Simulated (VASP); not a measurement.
# Sr3Os (Pm-3m) in VASP: single point with LDA

Aim: the single point of Sr3Os with LDA.

All numbers are computed with VASP 6.6.1; they aren't measurements. Logs are shortened: lines on timing, memory, paths and dates and some standing lists are left out, and cuts for length are marked.

### 1 Starting point

Symmetry: Pm-3m, No. 221, cubic system. Conventional cell: a = 5.561 Å, b = 5.561 Å, c = 5.561 Å, α = 90.00°, β = 90.00°, γ = 90.00°. Os (site symmetry m-3m) is surrounded by 12 Sr at 3.93 Å. Around Sr (site symmetry 4/mmm) lie 4 Os at 3.93 Å and 8 Sr at 3.93 Å.

The cell was built by a generator and needn't be a form met in nature.

### 2 Single point, LDA

The input, INCAR:

```
SYSTEM = Sr3Os
ALGO = Normal ; EDIFF = 1E-6
ENCUT = 520 ; GGA = CA
ISIF = 2 ; ISMEAR = 0
LASPH = .TRUE. ; LCHARG = .TRUE.
LELF = .TRUE. ; LREAL = .FALSE.
LVHAR = .TRUE. ; LWAVE = .FALSE.
NBANDS = 27 ; NELM = 100
PREC = Accurate ; SIGMA = 0.1
```

The input, KPOINTS:

```
k-points
0
G
  4 4 4
  0 0 0
```

The input, POSCAR:

```
Sr3Os
1.0
    5.5606079100      0.0000000000      0.0000000000
    0.0000000000      5.5606079100      0.0000000000
    0.0000000000      0.0000000000      5.5606079100
Os Sr
1 3
Direct
    0.0000000000      0.0000000000      0.0000000000
    0.0000000000      0.5000000000      0.5000000000
    0.5000000000      0.0000000000      0.5000000000
    0.5000000000      0.5000000000      0.0000000000
```

Potentials or basis: VASP PAW LDA potentials, release 64 (Os, Sr_sv).

On the command line:

```
$ cat potpaw_LDA.64/Os/POTCAR potpaw_LDA.64/Sr_sv/POTCAR > POTCAR
$ mpirun -np 1 vasp_std > vasp.out
```

OUTCAR:

```text
SYSTEM = Sr3Os
   EDIFF = 1E-6
   ENCUT = 520
   GGA = CA
   ISIF = 2
   ISMEAR = 0
   LASPH = .TRUE.
   LREAL = .FALSE.
   NELM = 100
   PREC = Accurate

 ion  position               nearest neighbor table
   1  0.000  0.000  0.000-   2 3.93   3 3.93   4 3.93   2 3.93   3 3.93   2 3.93   4 3.93   2 3.93
                             3 3.93   4 3.93   3 3.93   4 3.93
   2  0.000  0.500  0.500-   1 3.93   3 3.93   4 3.93   1 3.93   4 3.93   1 3.93   3 3.93   1 3.93
                             3 3.93   4 3.93   4 3.93   3 3.93
   3  0.500  0.000  0.500-   1 3.93   2 3.93   4 3.93   1 3.93   4 3.93   2 3.93   4 3.93   4 3.93
                             1 3.93   2 3.93   1 3.93   2 3.93
   4  0.500  0.500  0.000-   1 3.93   2 3.93   3 3.93   2 3.93   3 3.93   1 3.93   3 3.93   3 3.93
                             1 3.93   2 3.93   2 3.93   1 3.93

  LATTYP: Found a simple cubic cell.
 ALAT       =     5.5606079100

  Lattice vectors:

 A1 = (   5.5606079100,   0.0000000000,   0.0000000000)
 A2 = (   0.0000000000,   5.5606079100,   0.0000000000)
 A3 = (   0.0000000000,   0.0000000000,   5.5606079100)

Analysis of symmetry for initial positions (statically):
=====================================================================
 Subroutine PRICEL returns:
 Original cell was already a primitive cell.

 Routine SETGRP: Setting up the symmetry group for a
 simple cubic supercell.

 Subroutine GETGRP returns: Found 48 space group operations
[... 9 lines left out ...]

 Routine SETGRP: Setting up the symmetry group for a
 simple cubic supercell.

 Subroutine GETGRP returns: Found 48 space group operations
[... 11 lines left out ...]
                                     Primitive cell

  volume of cell :     171.9360

  direct lattice vectors                    reciprocal lattice vectors
     5.560607910  0.000000000  0.000000000     0.179836452  0.000000000  0.000000000
     0.000000000  5.560607910  0.000000000     0.000000000  0.179836452  0.000000000
     0.000000000  0.000000000  5.560607910     0.000000000  0.000000000  0.179836452

  length of vectors
     5.560607910  5.560607910  5.560607910     0.179836452  0.179836452  0.179836452

  position of ions in fractional coordinates (direct lattice)
     0.000000000  0.000000000  0.000000000
     0.000000000  0.500000000  0.500000000
     0.500000000  0.000000000  0.500000000
     0.500000000  0.500000000  0.000000000

  ion indices of the primitive-cell ions
   primitive index   ion index
                 1           1
                 2           2
                 3           3
                 4           4

----------------------------------------------------------------------------------------

 KPOINTS: k-points

Automatic generation of k-mesh.
 Grid dimensions read from file:
 generate k-points for:    4    4    4

 Generating k-lattice:

  Cartesian coordinates                     Fractional coordinates (reciprocal lattice)
     0.044959113  0.000000000  0.000000000     0.250000000  0.000000000  0.000000000
     0.000000000  0.044959113  0.000000000     0.000000000  0.250000000  0.000000000
     0.000000000  0.000000000  0.044959113     0.000000000  0.000000000  0.250000000

  Length of vectors
     0.044959113  0.044959113  0.044959113

  Shift w.r.t. Gamma in fractional coordinates (k-lattice)
     0.000000000  0.000000000  0.000000000

 Subroutine IBZKPT returns following result:
 ===========================================

 Found     10 irreducible k-points:

 Following reciprocal coordinates:
            Coordinates               Weight
  0.000000  0.000000  0.000000      1.000000
  0.250000  0.000000  0.000000      6.000000
  0.500000  0.000000  0.000000      3.000000
  0.250000  0.250000  0.000000     12.000000
  0.500000  0.250000  0.000000     12.000000
  0.500000  0.500000  0.000000      3.000000
  0.250000  0.250000  0.250000      8.000000
  0.500000  0.250000  0.250000     12.000000
  0.500000  0.500000  0.250000      6.000000
  0.500000  0.500000  0.500000      1.000000
   k-points           NKPTS =     10   k-points in BZ     NKDIM =     10   number of bands    NBANDS=     27
   number of dos      NEDOS =    301   number of ions     NIONS =      4
   total plane-waves  NPLWV =  74088
   dimension x,y,z NGX =    42 NGY =   42 NGZ =   42
   dimension x,y,z NGXF=    84 NGYF=   84 NGZF=   84
   ions per type =               1   3
   NGX,Y,Z   is equivalent  to a cutoff of  12.56, 12.56, 12.56 a.u.
   NGXF,Y,Z  is equivalent  to a cutoff of  25.11, 25.11, 25.11 a.u.
 SYSTEM =  Sr3Os
   PREC   = accura    normal or accurate (medium, high low for compatibility)
   ISTART =      0    job   : 0-new  1-cont  2-samecut
   ICHARG =      2    charge: 1-file 2-atom 10-const
   ISPIN  =      1    spin polarized calculation?
   LNONCOLLINEAR =      F non collinear calculations
   LSORBIT =      F    spin-orbit coupling
   LASPH  =      T    aspherical Exc in radial PAW
   ENCUT  =  520.0 eV  38.22 Ry    6.18 a.u.  10.34 10.34 10.34*2*pi/ulx,y,z
   NELM   =    100;   NELMIN=  2; NELMDL= -5     # of ELM steps
   EDIFF  = 0.1E-05   stopping-criterion for ELM
   LREAL  =      F    real-space projection
   EDIFFG = 0.1E-04   stopping-criterion for IOM
   NSW    =      0    number of steps for IOM
   IBRION =     -1    ionic relax: 0-MD 1-quasi-New 2-CG
   NFREE  =      0    steps in history (QN), initial steepest desc. (CG)
   ISIF   =      2    stress and relaxation
   ISYM   =      2    0-nonsym 1-usesym 2-fastsym
   POTIM  = 0.5000    time-step for ionic-motion
   TEBEG  =    0.0;   TEEND  =   0.0 temperature during run
   PSTRESS=    0.0 pullay stress
   NELECT =      38.0000    total number of electrons
   NUPDOWN=      -1.0000    fix difference up-down
   EMIN   =  10.00;   EMAX   =-10.00  energy-range for DOS
   EFERMI =   0.00;   METHOD = LEGACY
   ISMEAR =     0;   SIGMA  =   0.10  broadening in eV -4-tet -1-fermi 0-gaus
   EFERMI_NEDOS =   21; number of points for ismear=-14 and -15
   IALGO  =     38    algorithm
   IMIX   =      4    mixing-type and parameters
     AMIX     =   0.40;   BMIX     =  1.00
     AMIX_MAG =   1.60;   BMIX_MAG =  1.00
  volume/ion in A,a.u.               =      42.98       290.07
  Fermi-wavevector in a.u.,A,eV,Ry     =   0.989799  1.870449 13.329661  0.979702
  Thomas-Fermi vector in A             =   2.121424
   LORBIT       =      0    0 simple, 1 ext, 2 COOP (PROOUT), +10 PAW based schemes
   GGA     = CA    functional components
   LHFCALC =     F    Hartree Fock is set to
   AEXX    =    0.0000 exact exchange contribution
   IVDW    =     0    specifies the selected vdW correction
   LEPSILON=     F    determine dielectric tensor
   LRPA    =     F    only Hartree local field effects (RPA)
 non-spin polarized calculation
 Gauss-broadening in eV      SIGMA  =   0.10
  energy-cutoff  :      520.00
  volume of cell :      171.94
 maximum number of plane-waves:      4680
 NGX is ok and might be reduce to    42
   NGX = 21   NGY = 21   NGZ = 21

 number of electron      38.0000002 magnetization

 Free energy of the ion-electron system (eV)
  ---------------------------------------------------
  ext. energy  EPLUGINS =         0.00000000
  ---------------------------------------------------
  free energy    TOTEN  =       -13.73397130 eV

  energy without entropy =      -13.71190335  energy(sigma->0) =      -13.72293733

 E-fermi :   1.5837     XC(G=0):  -8.3798

 val. band max:        1.5279106912   @ k =   0.5000   0.5000   0.0000
 cond. band min:       1.6139734149   @ k =   0.5000   0.0000   0.0000
 fundamental gap:      0.0860627237
 Fermi energy:         1.5836800193

 k-point     1 :       0.0000    0.0000    0.0000
  band No.  band energies     occupation
      1     -34.5208      2.00000
      2     -34.4777      2.00000
      3     -34.4777      2.00000
      4     -16.7733      2.00000
      5     -16.7733      2.00000
      6     -16.7733      2.00000
[... 19 lines left out ...]
     26       3.5226      0.00000
     27       3.5226      0.00000

 k-point     2 :       0.2500    0.0000    0.0000
  band No.  band energies     occupation
      1     -34.5153      2.00000
      2     -34.4832      2.00000
      3     -34.4777      2.00000
      4     -16.7531      2.00000
      5     -16.7531      2.00000
      6     -16.7384      2.00000
[... 19 lines left out ...]
     26       3.7180      0.00000
     27       4.0594      0.00000

 k-point     3 :       0.5000    0.0000    0.0000
  band No.  band energies     occupation
      1     -34.5064      2.00000
      2     -34.4920      2.00000
      3     -34.4776      2.00000
      4     -16.7289      2.00000
      5     -16.7289      2.00000
      6     -16.6805      2.00000
[... 19 lines left out ...]
     26       3.7016      0.00000
     27       4.2396      0.00000

 k-point     4 :       0.2500    0.2500    0.0000
  band No.  band energies     occupation
      1     -34.5104      2.00000
      2     -34.4848      2.00000
      3     -34.4808      2.00000
      4     -16.7827      2.00000
      5     -16.7318      2.00000
      6     -16.6707      2.00000
[... 19 lines left out ...]
     26       3.7435      0.00000
     27       4.2782      0.00000

 k-point     5 :       0.5000    0.2500    0.0000
  band No.  band energies     occupation
      1     -34.5021      2.00000
      2     -34.4920      2.00000
      3     -34.4818      2.00000
      4     -16.7834      2.00000
      5     -16.7053      2.00000
      6     -16.6322      2.00000
[... 19 lines left out ...]
     26       3.9008      0.00000
     27       4.5550      0.00000

 k-point     6 :       0.5000    0.5000    0.0000
  band No.  band energies     occupation
      1     -34.4919      2.00000
      2     -34.4919      2.00000
      3     -34.4919      2.00000
      4     -16.8121      2.00000
      5     -16.6736      2.00000
      6     -16.6680      2.00000
[... 19 lines left out ...]
     26       4.1536      0.00000
     27       4.1536      0.00000

 k-point     7 :       0.2500    0.2500    0.2500
  band No.  band energies     occupation
      1     -34.5063      2.00000
      2     -34.4848      2.00000
      3     -34.4848      2.00000
      4     -16.8324      2.00000
      5     -16.6589      2.00000
      6     -16.6589      2.00000
[... 19 lines left out ...]
     26       3.8624      0.00000
     27       3.8624      0.00000

 k-point     8 :       0.5000    0.2500    0.2500
  band No.  band energies     occupation
      1     -34.4991      2.00000
      2     -34.4919      2.00000
      3     -34.4847      2.00000
      4     -16.8527      2.00000
      5     -16.6368      2.00000
      6     -16.6272      2.00000
[... 19 lines left out ...]
     26       3.8767      0.00000
     27       3.9821      0.00000

 k-point     9 :       0.5000    0.5000    0.2500
  band No.  band energies     occupation
      1     -34.4919      2.00000
      2     -34.4919      2.00000
      3     -34.4919      2.00000
      4     -16.8906      2.00000
      5     -16.6671      2.00000
      6     -16.6287      2.00000
[... 19 lines left out ...]
     26       4.1061      0.00000
     27       4.1061      0.00000

 k-point    10 :       0.5000    0.5000    0.5000
  band No.  band energies     occupation
      1     -34.4918      2.00000
      2     -34.4918      2.00000
      3     -34.4918      2.00000
      4     -16.9397      2.00000
      5     -16.6662      2.00000
      6     -16.6662      2.00000
[... 19 lines left out ...]
     26       4.2327      0.00000
     27       4.2327      0.00000

------------------------ aborting loop because EDIFF is reached ----------------------------------------

  FORCE on cell =-STRESS in cart. coord.  units (eV):
  Direction    XX          YY          ZZ          XY          YZ          ZX
  --------------------------------------------------------------------------------------
  -------------------------------------------------------------------------------------
  Total       -7.5686895     -7.5686895     -7.5686895      0.0000000     -0.0000000      0.0000000
  in kB      -70.5284682    -70.5284682    -70.5284682      0.0000000     -0.0000000      0.0000000
  external PRESSURE =     -70.5284682 kB  Pullay stress =       0.0000000 kB

 VOLUME and BASIS-vectors are now :
 -----------------------------------------------------------------------------
  energy-cutoff  :      520.00
  volume of cell :      171.94
      direct lattice vectors                 reciprocal lattice vectors
     5.560607910  0.000000000  0.000000000     0.179836452  0.000000000  0.000000000
     0.000000000  5.560607910  0.000000000     0.000000000  0.179836452  0.000000000
     0.000000000  0.000000000  5.560607910     0.000000000  0.000000000  0.179836452

 POSITION                                       TOTAL-FORCE (eV/Angst)
 -----------------------------------------------------------------------------------
      0.00000      0.00000      0.00000         0.000000      0.000000      0.000000
      0.00000      2.78030      2.78030         0.000000      0.000000      0.000000
      2.78030      0.00000      2.78030         0.000000      0.000000      0.000000
      2.78030      2.78030      0.00000         0.000000      0.000000      0.000000
 -----------------------------------------------------------------------------------
    total drift:                                0.000000     -0.000000     -0.000000

  FREE ENERGIE OF THE ION-ELECTRON SYSTEM (eV)
  ---------------------------------------------------
  free  energy   TOTEN  =       -13.7339713032 eV

  energy  without entropy=      -13.7119033506  energy(sigma->0) =      -13.72293733
```

It took 49 s on 1 thread of Intel Xeon Platinum 8259CL at 2.50GHz (Skylake/Cascade Lake), shared host; peak memory 0.23 GiB.

Results:

| Item | Value |
| --- | --- |
| Free energy | -13.7340 eV |
| Pressure | -7.1 GPa |
| Band gap on the k mesh | none (metal or under the smearing width) |

Levels at points of the mesh, in eV from the Fermi level:
| k point | band 16 | band 17 | band 18 | band 19 | band 20 | band 21 | band 22 | band 23 |
| --- | --- | --- | --- | --- | --- | --- | --- | --- |
| (0.00, 0.00, 0.00) | -1.04 | -0.62 | -0.62 | -0.62 | 1.46 | 1.46 | 1.46 | 1.87 |
| (0.50, 0.00, 0.00) | -0.44 | -0.40 | -0.40 | -0.17 | 0.03 | 0.94 | 0.94 | 1.23 |
| (0.50, 0.50, 0.00) | -0.94 | -0.38 | -0.38 | -0.37 | -0.06 | 0.05 | 1.03 | 1.16 |
| (0.50, 0.50, 0.50) | -1.29 | -0.13 | -0.13 | 0.56 | 0.72 | 0.72 | 0.72 | 0.81 |

The run has no spin-orbit coupling, so splittings on Os are missing.
